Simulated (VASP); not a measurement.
All values below come from PBE GGA with D4 dispersion, VASP's PBE PAW potentials (set 64) (plane waves; VASP).

A VASP calculation is set up with these files.

**POSCAR**
```
MoSe2
1
    1.6577502060    -2.8713080061     0.0000000000
    1.6577502060     2.8713080061     0.0000000000
    0.0000000000     0.0000000000    12.9428504738
Mo Se
2 4
Direct
  0.3333330000   0.6666670000   0.2500000000
  0.6666670000   0.3333330000   0.7500000000
  0.3333330000   0.6666670000   0.8807117970
  0.6666670000   0.3333330000   0.3807117970
  0.6666670000   0.3333330000   0.1192882030
  0.3333330000   0.6666670000   0.6192882030
```

**INCAR**
```
LREAL=F   # projection in real space or not
ISIF=4   # ions and shape, fixed volume
LCHARG=F
ISMEAR=0
IVDW=13
NELM=100   # most electronic steps
IBRION=2   # conjugate gradients
LASPH=T   # aspherical one-centre terms
SIGMA=0.05   # width (eV)
EDIFF=1E-7
ENCUT=520   # plane-wave cut-off (eV)
EDIFFG=-0.01
LMAXMIX=4
LWAVE=F
GGA=PE
SYSTEM=MoSe2
ALGO=Normal   # blocked Davidson
PREC=Accurate
NSW=30
```

File KPOINTS:
```
Regular mesh
0
G
 8 8 2
0 0 0
```

POTCAR, in this order: Mo_sv Se (PBE.64 set). Program: vasp_std.

Task: Estimate the energy per atom (σ→0), dispersion energy.

Result: 
```
Quantity                        Value
---------------------  --------------
energy per atom (σ→0)  -7.112 eV/atom
dispersion energy           -2.772 eV
```

### OSZICAR
```
...
       N       E                     dE             d eps       ncg     rms          rms(c)
DAV:   1    -0.399001481305E+02   -0.71052E-04   -0.18725E-03  1256   0.290E-01    0.376E-02
DAV:   2    -0.399001145574E+02    0.33573E-04   -0.18778E-04  1571   0.687E-02    0.223E-02
DAV:   3    -0.399001066204E+02    0.79370E-05   -0.43578E-05  1459   0.334E-02    0.102E-02
DAV:   4    -0.399001037535E+02    0.28669E-05   -0.11367E-05  1436   0.168E-02    0.509E-03
DAV:   5    -0.399001035891E+02    0.16438E-06   -0.13494E-06  1363   0.564E-03    0.223E-03
DAV:   6    -0.399001035931E+02   -0.39772E-08   -0.14992E-07   824   0.238E-03
  11 F= -.42671634E+02 E0= -.42671634E+02  d E =-.180315E-03
```

The compound is MoSe2 in the 2H layered structure. This cell is one point of a volume scan, at 1.03 of the reference volume. Symmetry was kept, so distortions that lower it aren't found.
